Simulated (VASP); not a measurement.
Calculation: PBE GGA, VASP's PBE PAW potentials (set 64) (plane waves; VASP).

VASP ran on this input.

File POSCAR:
```
LiCl(100) slab
1
    3.6363167416     0.0000000000     0.0000000000
    0.0000000000     3.6363167416     0.0000000000
    0.0000000000     0.0000000000    25.2924346535
Li Cl
4 4
Direct
  0.0000000000   0.5000000000   0.3527672230
  0.5000000000   0.0000000000   0.4454391305
  0.0000000000   0.5000000000   0.5545608695
  0.5000000000   0.0000000000   0.6472327770
  0.0000000000   0.5000000000   0.4493495634
  0.5000000000   0.0000000000   0.3448111088
  0.0000000000   0.5000000000   0.6551888912
  0.5000000000   0.0000000000   0.5506504366
```

KPOINTS:
```
Automatic mesh
0
G
 6 6 1
```

INCAR:
```
SYSTEM=LiCl(100) slab
PREC=Normal; ENCUT=450; LREAL=.FALSE.
LASPH=.TRUE.
EDIFF=1E-6; NELM=100; NELMIN=4
ALGO=Normal
ISMEAR=0; SIGMA=0.05
GGA=PE
LWAVE=.FALSE.; LCHARG=.FALSE.; LORBIT=11
LVHAR=.TRUE.
DIPOL=0.5 0.5 0.5
LDIPOL=.TRUE.; IDIPOL=3
```

POTCAR, in this order: Li_sv Cl (PBE.64 set). Program: vasp_std. Read from the step before: WAVECAR.

Output

File OUTCAR:
```
 ion  position               nearest neighbor table
   1  0.000  0.500  0.353-   5 2.44   6 2.58   6 2.58   6 2.58   6 2.58
   2  0.500  0.000  0.445-   6 2.55   5 2.57   5 2.57   5 2.57   5 2.57
   3  0.000  0.500  0.555-   7 2.55   8 2.57   8 2.57   8 2.57   8 2.57
   4  0.500  0.000  0.647-   8 2.44   7 2.58   7 2.58   7 2.58   7 2.58
   5  0.000  0.500  0.449-   1 2.44   2 2.57   2 2.57   2 2.57   2 2.57
   6  0.500  0.000  0.345-   2 2.55   1 2.58   1 2.58   1 2.58   1 2.58
   7  0.000  0.500  0.655-   3 2.55   4 2.58   4 2.58   4 2.58   4 2.58
   8  0.500  0.000  0.551-   4 2.44   3 2.57   3 2.57   3 2.57   3 2.57
  LATTYP: Found a simple tetragonal cell.
 ALAT       =     3.6363167416
 C/A-ratio  =     6.9555092284
 Subroutine PRICEL returns:
 Original cell was already a primitive cell.
 Subroutine GETGRP returns: Found 16 space group operations
The static configuration has the point symmetry D_2d.
 The point group associated with its full space group is D_4h.
The dynamic configuration has the point symmetry D_2d.
 Subroutine INISYM returns: Found 16 space group operations
 Subroutine IBZKPT returns following result:
 Found     10 irreducible k-points:

 Following reciprocal coordinates:
            Coordinates               Weight
  0.000000  0.000000  0.000000      1.000000
  0.166667  0.000000  0.000000      4.000000
  0.333333  0.000000  0.000000      4.000000
  0.500000  0.000000  0.000000      2.000000
  0.166667  0.166667  0.000000      4.000000
  0.333333  0.166667  0.000000      8.000000
  0.500000  0.166667  0.000000      4.000000
  0.333333  0.333333  0.000000      4.000000
  0.500000  0.333333  0.000000      4.000000
  0.500000  0.500000  0.000000      1.000000
   k-points           NKPTS =     10   k-points in BZ     NKDIM =     10   number of bands    NBANDS=     25
   number of dos      NEDOS =    301   number of ions     NIONS =      8
   total plane-waves  NPLWV =  56000
   dimension x,y,z NGX =    20 NGY =   20 NGZ =  140
   dimension x,y,z NGXF=    40 NGYF=   40 NGZF=  280
   ions per type =               4   4
   PREC   = normal    normal or accurate (medium, high low for compatibility)
   ISTART =      1    job   : 0-new  1-cont  2-samecut
   ICHARG =      0    charge: 1-file 2-atom 10-const
   ISPIN  =      1    spin polarized calculation?
   LNONCOLLINEAR =      F non collinear calculations
   LSORBIT =      F    spin-orbit coupling
   INIWAV =      1    electr: 0-lowe 1-rand  2-diag
   ENCUT  =  450.0 eV  33.07 Ry    5.75 a.u.   6.29  6.29 43.75*2*pi/ulx,y,z
   NELM   =    100;   NELMIN=  4; NELMDL=  0     # of ELM steps
   EDIFF  = 0.1E-05   stopping-criterion for ELM
   LREAL  =      F    real-space projection
   NLSPLINE    = F    spline interpolate recip. space projectors
   LMAXMIX     =    2 max onsite mixed and CHGCAR
   VOSKOWN=      0    Vosko Wilk Nusair interpolation
   EDIFFG = 0.1E-04   stopping-criterion for IOM
   NSW    =      0    number of steps for IOM
   NBLOCK =      1;   KBLOCK =      1    inner block; outer block
   IBRION =     -1    ionic relax: 0-MD 1-quasi-New 2-CG
   NFREE  =      0    steps in history (QN), initial steepest desc. (CG)
   ISIF   =      2    stress and relaxation
   ISYM   =      2    0-nonsym 1-usesym 2-fastsym
   TEIN   =    0.0    initial temperature
   TEBEG  =    0.0;   TEEND  =   0.0 temperature during run
   SMASS  =  -3.00    Nose mass-parameter (am)
   PSTRESS=    0.0 pullay stress
   NELECT =      40.0000    total number of electrons
   EFERMI =   0.00;   METHOD = LEGACY
   ISMEAR =     0;   SIGMA  =   0.05  broadening in eV -4-tet -1-fermi 0-gaus
   IALGO  =     38    algorithm
   LDIAG  =      T    sub-space diagonalisation (order eigenvalues)
   IMIX   =      4    mixing-type and parameters
     AMIX     =   0.40;   BMIX     =  1.00
     AMIX_MAG =   1.60;   BMIX_MAG =  1.00
     AMIN     =   0.10
   GGA     = PE    functional components
...
```

File OSZICAR:
```
       N       E                     dE             d eps       ncg     rms          rms(c)
DAV:   1    -0.293789174280E+02   -0.29379E+02   -0.73119E-06   637   0.143E-02    0.297E-03
DAV:   2    -0.293789171996E+02    0.22845E-06   -0.13562E-06   501   0.692E-03    0.224E-03
DAV:   3    -0.293789171987E+02    0.87812E-09   -0.29266E-07   468   0.318E-03    0.143E-03
DAV:   4    -0.293789172340E+02   -0.35255E-07   -0.10377E-07   434   0.208E-03
   1 F= -.29378917E+02 E0= -.29378917E+02  d E =-.508886E-23
```

**OUTCAR**
```
------------------------ aborting loop because EDIFF is reached ----------------------------------------
  FORCE on cell =-STRESS in cart. coord.  units (eV):
  Direction    XX          YY          ZZ          XY          YZ          ZX
  --------------------------------------------------------------------------------------
  Total       -1.4788052     -1.4788052     -0.3917257      0.0000000      0.0000000      0.0000000
  in kB       -7.0844721     -7.0844721     -1.8766298      0.0000000      0.0000000      0.0000000
  external PRESSURE =      -5.3485247 kB  Pullay stress =       0.0000000 kB
  volume of cell :      334.44
      direct lattice vectors                 reciprocal lattice vectors
     3.636316742  0.000000000  0.000000000     0.275003546  0.000000000  0.000000000
     0.000000000  3.636316742  0.000000000     0.000000000  0.275003546  0.000000000
     0.000000000  0.000000000 25.292434653     0.000000000  0.000000000  0.039537514
 POSITION                                       TOTAL-FORCE (eV/Angst)
 -----------------------------------------------------------------------------------
      0.00000      1.81816      8.92234         0.000000      0.000000     -0.002190
      1.81816      0.00000     11.26624        -0.000000     -0.000000     -0.000660
      0.00000      1.81816     14.02619         0.000000     -0.000000      0.000660
      1.81816      0.00000     16.37009        -0.000000      0.000000      0.002190
      0.00000      1.81816     11.36514         0.000000     -0.000000      0.001154
      1.81816      0.00000      8.72111         0.000000     -0.000000      0.001997
      0.00000      1.81816     16.57132         0.000000     -0.000000     -0.001997
      1.81816      0.00000     13.92729         0.000000      0.000000     -0.001154
 -----------------------------------------------------------------------------------
    total drift:                                0.000000      0.000000      0.000000
  FREE ENERGIE OF THE ION-ELECTRON SYSTEM (eV)
  ---------------------------------------------------
  free  energy   TOTEN  =       -29.3789172340 eV

  energy  without entropy=      -29.3789172340  energy(sigma->0) =      -29.37891723

 total charge

# of ion       s       p       d       tot
------------------------------------------
    1        2.005   0.032   0.000   2.037
    2        2.005   0.033   0.000   2.038
    3        2.005   0.033   0.000   2.038
    4        2.005   0.032   0.000   2.037
    5        1.589   3.592   0.000   5.181
    6        1.588   3.575   0.000   5.163
    7        1.588   3.575   0.000   5.163
    8        1.589   3.592   0.000   5.181
--------------------------------------------------
tot         14.375  14.464   0.000  28.839
```
(Selected blocks of OUTCAR.)

At this cut-off the stress carries a Pulay error, which pulls relaxed volumes low.

The cell is a thin slab with vacuum, built from LiCl (rock salt): (100) face.
